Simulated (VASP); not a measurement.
A 63-atom supercell of SiC (zinc blende) holds Mo on the Si site with a neighbouring C vacancy in charge state +0. It is relaxed twice with PBE, once without spin polarisation (0 μB, closed shell) and once with the total moment held at 2 μB. The energies are then computed with HSE06 at these fixed geometries. These are HSE06 screened hybrid, VASP's PBE PAW potentials (set 64) (plane waves; VASP 6.6.1) values and carry that method's errors. Settings: PREC = Normal, LREAL = Auto, ISYM = 0, EDIFF = 1E-5, 400 eV cut-off, 1×1×1 Γ-centred mesh, Gaussian smearing of 0.050 eV, potentials Si C Mo.

The supercell is sampled at Γ alone, which is coarse: total energies, pressure and levels can be off, energies of defects by several tenths of an eV.

**Question.** Which spin state lies lower, and by how much?

**Answer.** The state with 2 μB lies lower, by 0.27 eV.

The cell is a supercell with a defect, built from SiC (zinc blende). The cell's shape comes from a PBE relaxation.
